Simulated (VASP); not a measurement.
All values below come from r2SCAN meta-GGA, VASP's PBE PAW potentials (set 64) (plane waves; VASP).

VASP input:

**INCAR**
```
ALGO=Normal
EDIFF=1E-6
EDIFFG=-0.02
ENCUT=400
IBRION=2
ISIF=3
ISMEAR=1
LASPH=.True.
LCHARG=.False.
LMAXMIX=6
LMIXTAU=.True.
LREAL=.False.
LWAVE=.False.
METAGGA=R2SCAN
NELM=100
NSW=60
PREC=Accurate
SIGMA=0.1
SYSTEM=PtSb2
```

POSCAR:
```
PtSb2
1
    6.4620180584    -0.0000000000     0.0000000000
   -0.0000000000     6.4620180584     0.0000000000
    0.0000000000     0.0000000000     6.4620180584
Sb Pt
8 4
Direct
  0.6251885889   0.8748114111   0.1251885889
  0.1251885889   0.6251885889   0.8748114111
  0.6251885889   0.6251885889   0.6251885889
  0.3748114111   0.3748114111   0.3748114111
  0.8748114111   0.1251885889   0.6251885889
  0.8748114111   0.3748114111   0.1251885889
  0.1251885889   0.8748114111   0.3748114111
  0.3748114111   0.1251885889   0.8748114111
  0.0000000000   0.5000000000   0.5000000000
  0.5000000000   0.0000000000   0.5000000000
  0.0000000000   0.0000000000   0.0000000000
  0.5000000000   0.5000000000   0.0000000000
```

**KPOINTS**
```
Automatic mesh
0
Gamma
5 5 5
0 0 0
```

POTCAR, in this order: Sb Pt (PBE.64 set). Program: vasp_std.

What VASP printed:

OSZICAR:
```
       N       E                     dE             d eps       ncg     rms          rms(c)
DAV:   1     0.926121600395E+02    0.92612E+02   -0.27642E+04  1056   0.119E+03
DAV:   2    -0.402499838975E+03   -0.49511E+03   -0.47187E+03  1224   0.244E+02
DAV:   3    -0.435087685709E+03   -0.32588E+02   -0.31456E+02  1280   0.653E+01
DAV:   4    -0.435853100645E+03   -0.76541E+00   -0.76015E+00  1224   0.105E+01
DAV:   5    -0.435876475783E+03   -0.23375E-01   -0.23363E-01  1280   0.187E+00    0.176E+01
DAV:   6    -0.423613218015E+03    0.12263E+02   -0.14952E+01  1208   0.225E+01    0.770E+00
DAV:   7    -0.416969972531E+03    0.66432E+01   -0.23173E+00  1144   0.958E+00    0.570E+00
DAV:   8    -0.417633899530E+03   -0.66393E+00   -0.15553E+00  1152   0.434E+00    0.190E+00
DAV:   9    -0.417789513248E+03   -0.15561E+00   -0.33494E-01  1216   0.290E+00    0.421E-01
DAV:  10    -0.418008210400E+03   -0.21870E+00   -0.31712E-01  1120   0.238E+00    0.359E-01
DAV:  11    -0.418047474143E+03   -0.39264E-01   -0.33222E-02  1208   0.833E-01    0.269E-01
DAV:  12    -0.418046908821E+03    0.56532E-03   -0.11361E-03  1184   0.171E-01    0.104E-01
DAV:  13    -0.418047415299E+03   -0.50648E-03   -0.87717E-04  1208   0.181E-01    0.329E-02
DAV:  14    -0.418047668590E+03   -0.25329E-03   -0.15176E-04  1176   0.705E-02    0.368E-02
DAV:  15    -0.418047643640E+03    0.24950E-04   -0.22858E-05  1224   0.240E-02    0.145E-02
DAV:  16    -0.418047670054E+03   -0.26414E-04   -0.94097E-06  1192   0.163E-02    0.367E-03
DAV:  17    -0.418047674451E+03   -0.43976E-05   -0.13914E-05  1184   0.179E-02    0.397E-03
DAV:  18    -0.418047676590E+03   -0.21385E-05   -0.73653E-07   720   0.488E-03    0.134E-03
DAV:  19    -0.418047676879E+03   -0.28904E-06   -0.47616E-07   696   0.350E-03
   1 F= -.41804768E+03 E0= -.41804739E+03  d E =-.418048E+03
       N       E                     dE             d eps       ncg     rms          rms(c)
DAV:   1    -0.419135032995E+03   -0.10874E+01   -0.19654E+01  1056   0.244E+01    0.769E+00
DAV:   2    -0.418139484348E+03    0.99555E+00   -0.63668E+00  1056   0.153E+01    0.360E+00
DAV:   3    -0.418025804813E+03    0.11368E+00   -0.53259E-01  1088   0.396E+00    0.171E+00
DAV:   4    -0.418012067882E+03    0.13737E-01   -0.76283E-02  1184   0.881E-01    0.870E-01
DAV:   5    -0.418004050646E+03    0.80172E-02   -0.19567E-02  1120   0.784E-01    0.332E-01
DAV:   6    -0.418005759363E+03   -0.17087E-02   -0.14548E-02  1184   0.558E-01    0.115E-01
DAV:   7    -0.418009406583E+03   -0.36472E-02   -0.21271E-03  1144   0.227E-01    0.799E-02
DAV:   8    -0.418009226553E+03    0.18003E-03   -0.25953E-04  1208   0.858E-02    0.366E-02
DAV:   9    -0.418009435233E+03   -0.20868E-03   -0.27070E-04  1152   0.907E-02    0.105E-02
DAV:  10    -0.418009481235E+03   -0.46003E-04   -0.50835E-05  1160   0.409E-02    0.257E-03
DAV:  11    -0.418009484331E+03   -0.30952E-05   -0.19109E-06   792   0.798E-03    0.190E-03
DAV:  12    -0.418009484478E+03   -0.14754E-06   -0.72266E-07   672   0.529E-03
   2 F= -.41800948E+03 E0= -.41800940E+03  d E =0.381924E-01
       N       E                     dE             d eps       ncg     rms          rms(c)
DAV:   1    -0.418489971583E+03   -0.48049E+00   -0.71545E+00  1064   0.148E+01    0.434E+00
DAV:   2    -0.418130089319E+03    0.35988E+00   -0.23570E+00  1064   0.912E+00    0.178E+00
DAV:   3    -0.418085608095E+03    0.44481E-01   -0.19129E-01  1064   0.255E+00    0.664E-01
DAV:   4    -0.418078165233E+03    0.74429E-02   -0.45034E-02  1184   0.708E-01    0.252E-01
DAV:   5    -0.418078406202E+03   -0.24097E-03   -0.74495E-03  1136   0.513E-01    0.151E-01
DAV:   6    -0.418077366257E+03    0.10399E-02   -0.43818E-03  1176   0.282E-01    0.718E-02
DAV:   7    -0.418079374700E+03   -0.20084E-02   -0.57474E-04  1168   0.120E-01    0.449E-02
DAV:   8    -0.418079512559E+03   -0.13786E-03   -0.31366E-04  1200   0.659E-02    0.592E-03
DAV:   9    -0.418079536159E+03   -0.23601E-04   -0.45960E-05  1168   0.323E-02    0.705E-03
DAV:  10    -0.418079526370E+03    0.97891E-05   -0.14316E-05  1184   0.225E-02    0.456E-03
DAV:  11    -0.418079537565E+03   -0.11195E-04   -0.37119E-06  1040   0.121E-02    0.124E-03
DAV:  12    -0.418079537706E+03   -0.14061E-06   -0.32330E-07   616   0.372E-03
   3 F= -.41807954E+03 E0= -.41807947E+03  d E =-.318608E-01
       N       E                     dE             d eps       ncg     rms          rms(c)
DAV:   1    -0.418079599114E+03   -0.61549E-04   -0.12390E-03  1064   0.195E-01    0.579E-02
DAV:   2    -0.418079533390E+03    0.65724E-04   -0.40218E-04  1104   0.121E-01    0.252E-02
DAV:   3    -0.418079525160E+03    0.82302E-05   -0.32792E-05  1120   0.326E-02    0.104E-02
DAV:   4    -0.418079522853E+03    0.23073E-05   -0.71713E-06  1192   0.891E-03    0.402E-03
DAV:   5    -0.418079521494E+03    0.13588E-05   -0.12137E-06   592   0.677E-03    0.173E-03
DAV:   6    -0.418079520885E+03    0.60938E-06   -0.75728E-07   600   0.387E-03
   4 F= -.41807952E+03 E0= -.41807945E+03  d E =-.318440E-01
       N       E                     dE             d eps       ncg     rms          rms(c)
DAV:   1    -0.418080156088E+03   -0.63459E-03   -0.16607E-02  1128   0.494E-01    0.486E-02
DAV:   2    -0.418080289127E+03   -0.13304E-03   -0.89906E-04  1224   0.101E-01    0.194E-02
DAV:   3    -0.418080294932E+03   -0.58052E-05   -0.17492E-05  1280   0.159E-02    0.112E-02
DAV:   4    -0.418080297881E+03   -0.29487E-05   -0.22118E-06   832   0.757E-03    0.114E-03
DAV:   5    -0.418080298276E+03   -0.39497E-06   -0.74613E-07   696   0.425E-03
   5 F= -.41808030E+03 E0= -.41808020E+03  d E =-.777391E-03
```

File OUTCAR:
```
------------------------ aborting loop because EDIFF is reached ----------------------------------------
  FORCE on cell =-STRESS in cart. coord.  units (eV):
  Direction    XX          YY          ZZ          XY          YZ          ZX
  --------------------------------------------------------------------------------------
  Total       -0.0742172     -0.0742172     -0.0742172     -0.0000000      0.0000000      0.0000000
  in kB       -0.4328524     -0.4328524     -0.4328524     -0.0000000      0.0000000      0.0000000
  external PRESSURE =      -0.4328524 kB  Pullay stress =       0.0000000 kB
  volume of cell :      274.71
      direct lattice vectors                 reciprocal lattice vectors
     6.500673899  0.000000000 -0.000000000     0.153830205  0.000000000 -0.000000000
    -0.000000000  6.500673899  0.000000000    -0.000000000  0.153830205  0.000000000
     0.000000000  0.000000000  6.500673899     0.000000000 -0.000000000  0.153830205
 POSITION                                       TOTAL-FORCE (eV/Angst)
 -----------------------------------------------------------------------------------
      4.06203      5.68898      0.81169        -0.011107      0.011107     -0.011107
      0.81169      4.06203      5.68898        -0.011107     -0.011107      0.011107
      4.06203      4.06203      4.06203        -0.011107     -0.011107     -0.011107
      2.43865      2.43865      2.43865         0.011107      0.011107      0.011107
      5.68898      0.81169      4.06203         0.011107     -0.011107     -0.011107
      5.68898      2.43865      0.81169         0.011107      0.011107     -0.011107
      0.81169      5.68898      2.43865        -0.011107      0.011107      0.011107
      2.43865      0.81169      5.68898         0.011107     -0.011107      0.011107
      0.00000      3.25034      3.25034         0.000000     -0.000000      0.000000
      3.25034      0.00000      3.25034         0.000000     -0.000000      0.000000
      0.00000      0.00000      0.00000        -0.000000     -0.000000      0.000000
      3.25034      3.25034     -0.00000         0.000000     -0.000000      0.000000
 -----------------------------------------------------------------------------------
    total drift:                                0.000000      0.000000     -0.000000
  FREE ENERGIE OF THE ION-ELECTRON SYSTEM (eV)
  ---------------------------------------------------
  free  energy   TOTEN  =      -418.0802982757 eV

  energy  without entropy=     -418.0799987600  energy(sigma->0) =     -418.08019844

 reached required accuracy - stopping structural energy minimisation
```
(Selected blocks of OUTCAR.)

### CONTCAR
```
PtSb2
   1.00000000000000
     6.5006738986879498    0.0000000000000000   -0.0000000000000000
    -0.0000000000000000    6.5006738986879498    0.0000000000000000
     0.0000000000000000    0.0000000000000000    6.5006738986879498
  Sb              Pt
     8     4
Direct
     0.6248624328012811    0.8751375671987189    0.1248624328012811
     0.1248624328012811    0.6248624328012811    0.8751375671987189
     0.6248624328012811    0.6248624328012811    0.6248624328012811
     0.3751375671987189    0.3751375671987189    0.3751375671987189
     0.8751375671987189    0.1248624328012811    0.6248624328012811
     0.8751375671987189    0.3751375671987189    0.1248624328012811
     0.1248624328012811    0.8751375671987189    0.3751375671987189
     0.3751375671987189    0.1248624328012811    0.8751375671987189
     0.0000000000000000    0.5000000000000000    0.5000000000000000
     0.5000000000000000    0.0000000000000000    0.5000000000000000
     0.0000000000000000    0.0000000000000000    0.0000000000000000
     0.5000000000000000    0.5000000000000000    0.0000000000000000
```

OUTCAR:
```
 val. band max:        8.8770966997   @ k =   0.0000   0.0000   0.0000

 cond. band min:       9.0483384786   @ k =   0.2000   0.0000   0.0000


 Fermi energy:         8.8912321012

 k-point     1 :       0.0000    0.0000    0.0000
  band No.  band energies     occupation
      1      -4.2524      2.00000
      2      -1.9461      2.00000
      3      -1.9461      2.00000
      4      -1.9461      2.00000
      5      -0.3584      2.00000
      6      -0.3584      2.00000
      7      -0.3584      2.00000
      8       1.3009      2.00000
      9       2.7273      2.00000
     10       2.7273      2.00000
     11       2.7273      2.00000
     12       3.3813      2.00000
     13       3.3813      2.00000
     14       3.3813      2.00000
     15       3.9101      2.00000
     16       3.9101      2.00000
     17       4.1699      2.00000
     18       4.1699      2.00000
     19       4.1699      2.00000
     20       4.8778      2.00000
     21       4.8778      2.00000
     22       4.8778      2.00000
     23       5.0675      2.00000
     24       5.0675      2.00000
     25       5.0675      2.00000
     26       5.2054      2.00000
     27       5.2054      2.00000
     28       5.3133      2.00000
     29       5.3133      2.00000
     30       5.3133      2.00000
     31       5.3312      2.00000
     32       5.5032      2.00000
     33       5.5032      2.00000
     34       6.3865      2.00000
     35       6.3865      2.00000
     36       6.3865      2.00000
     37       6.9104      2.00000
     38       8.3056      2.00000
     39       8.3056      2.00000
     40       8.3056      2.00000
     41       8.8771      1.23662
     42       8.8771      1.23662
     43       8.8771      1.23662
     44       9.9669     -0.00000
     45      12.2660      0.00000
     46      12.2660      0.00000
     47      12.2660      0.00000
     48      13.4380      0.00000

 k-point     2 :       0.2000    0.0000    0.0000
  band No.  band energies     occupation
...
```

Unless said otherwise, spin-orbit coupling is left out, though it shifts the bands of the heavy elements here.

The compound is PtSb2 in the pyrite structure. This run relaxes it. The band edges that VASP prints are only the levels just below and above the Fermi energy on this mesh. Bands 41 to 43 at Γ are partly filled under the smearing, so the difference between the two edges isn't a band gap. Symmetry was kept, so distortions that lower it aren't found. The start is the result of an earlier pass.
